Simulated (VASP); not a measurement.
Output of a VASP run:

File OSZICAR:
```
       N       E                     dE             d eps       ncg     rms          rms(c)
DAV:   1     0.937054121501E+01    0.93705E+01   -0.45690E+03   560   0.106E+03
DAV:   2    -0.180846169943E+02   -0.27455E+02   -0.26252E+02   888   0.145E+02
DAV:   3    -0.185790854740E+02   -0.49447E+00   -0.49447E+00   664   0.196E+01
DAV:   4    -0.185817630085E+02   -0.26775E-02   -0.26775E-02   888   0.144E+00
DAV:   5    -0.185817644286E+02   -0.14201E-05   -0.14200E-05   672   0.250E-02    0.541E+00
DAV:   6    -0.175198087560E+02    0.10620E+01   -0.41157E+00   576   0.115E+01    0.218E+00
DAV:   7    -0.174590373629E+02    0.60771E-01   -0.17108E-01   824   0.347E+00    0.127E+00
DAV:   8    -0.174494587148E+02    0.95786E-02   -0.10300E-02   576   0.159E+00    0.142E-01
DAV:   9    -0.174494981627E+02   -0.39448E-04   -0.61784E-05   928   0.782E-02    0.109E-01
DAV:  10    -0.174495367529E+02   -0.38590E-04   -0.12753E-04   616   0.102E-01    0.116E-02
DAV:  11    -0.174495331878E+02    0.35652E-05   -0.33381E-05   640   0.333E-02    0.255E-03
DAV:  12    -0.174495330848E+02    0.10301E-06   -0.95708E-07   456   0.966E-03
   1 F= -.16212646E+02 E0= -.16212646E+02  d E =-.162126E+02
       N       E                     dE             d eps       ncg     rms          rms(c)
DAV:   1    -0.174267291133E+02    0.22804E-01   -0.23029E-01   648   0.465E+00    0.515E-01
DAV:   2    -0.174194760585E+02    0.72531E-02   -0.27841E-02   568   0.111E+00    0.149E-01
DAV:   3    -0.174191852005E+02    0.29086E-03   -0.22626E-03   744   0.380E-01    0.429E-02
DAV:   4    -0.174191598110E+02    0.25390E-04   -0.67008E-05   672   0.659E-02    0.123E-02
DAV:   5    -0.174191593357E+02    0.47527E-06   -0.13405E-05   712   0.260E-02    0.377E-03
DAV:   6    -0.174191593165E+02    0.19223E-07   -0.20790E-07   304   0.527E-03
   2 F= -.16218578E+02 E0= -.16218578E+02  d E =-.593295E-02
       N       E                     dE             d eps       ncg     rms          rms(c)
DAV:   1    -0.174299615455E+02   -0.10802E-01   -0.15513E-02   656   0.120E+00    0.135E-01
DAV:   2    -0.174294622588E+02    0.49929E-03   -0.19173E-03   568   0.291E-01    0.383E-02
DAV:   3    -0.174294389891E+02    0.23270E-04   -0.15063E-04   736   0.980E-02    0.111E-02
DAV:   4    -0.174294337759E+02    0.52132E-05   -0.44527E-06   632   0.170E-02    0.313E-03
DAV:   5    -0.174294329383E+02    0.83766E-06   -0.86194E-07   312   0.688E-03
   3 F= -.16219453E+02 E0= -.16219453E+02  d E =-.680723E-02
```

**OUTCAR**
```
------------------------ aborting loop because EDIFF is reached ----------------------------------------
  FORCE on cell =-STRESS in cart. coord.  units (eV):
  Direction    XX          YY          ZZ          XY          YZ          ZX
  --------------------------------------------------------------------------------------
  Total        1.2121922      1.2121922      1.2121922      0.0000000     -0.0000000      0.0000000
  in kB      100.1828137    100.1828137    100.1828137      0.0000000     -0.0000000      0.0000000
  external PRESSURE =       0.1828137 kB  Pullay stress =     100.0000000 kB
  volume of cell :       19.39
      direct lattice vectors                 reciprocal lattice vectors
     0.000000000  2.132159115  2.132159115    -0.234504075  0.234504075  0.234504075
     2.132159115 -0.000000000  2.132159115     0.234504075 -0.234504075  0.234504075
     2.132159115  2.132159115  0.000000000     0.234504075  0.234504075 -0.234504075
  FREE ENERGIE OF THE ION-ELECTRON SYSTEM (eV)
  ---------------------------------------------------
  free  energy   TOTEN  =       -17.4294329383 eV

  energy  without entropy=      -17.4294329383  energy(sigma->0) =      -17.42943294
  enthalpy is  TOTEN    =       -16.2194527847 eV   P V=        1.2099801536

 reached required accuracy - stopping structural energy minimisation
```
(Selected blocks of OUTCAR.)

**POSCAR**
```
Be2C
1
    0.0000000000     2.1478482769     2.1478482769
    2.1478482769     0.0000000000     2.1478482769
    2.1478482769     2.1478482769     0.0000000000
Be C
2 1
Direct
  0.2500000000   0.2500000000   0.2500000000
  0.7500000000   0.7500000000   0.7500000000
  0.0000000000   0.0000000000   0.0000000000
```

**Question.** Reconstruct the remaining input files.

**Answer.** One answer among several that fit: the input of the run itself, PBE GGA, plane waves, VASP's PBE PAW potentials (set 64).

**INCAR**
```
# general
SYSTEM  = Be2C
PREC    = Accurate
ENCUT   = 620   # plane-wave cut-off (eV)
LREAL   = F
LASPH   = T   # aspherical one-centre terms

# electronic loop
EDIFF   = 1E-6   # SCF stop (eV)
NELM    = 100   # most electronic steps
ALGO    = Normal   # blocked Davidson

# smearing
ISMEAR  = 0
SIGMA   = 0.05

# functional
GGA     = PE   # PBE

# ions
IBRION  = 2   # conjugate gradients
NSW     = 40
ISIF    = 3   # ions, shape and volume
EDIFFG  = -0.02   # ionic stop
PSTRESS = 100   # kbar

# output
LWAVE   = F
LCHARG  = F
```

KPOINTS:
```
K-points
0
G
 9 9 9
```

POTCAR, in this order: Be C (PBE.64 set). Program: vasp_std.

Energy and stress use the plane-wave basis of the starting cell.

The compound is Be2C in the antifluorite structure. This run relaxes it under an external pressure of 10 GPa. Symmetry was kept, so distortions that lower it aren't found.
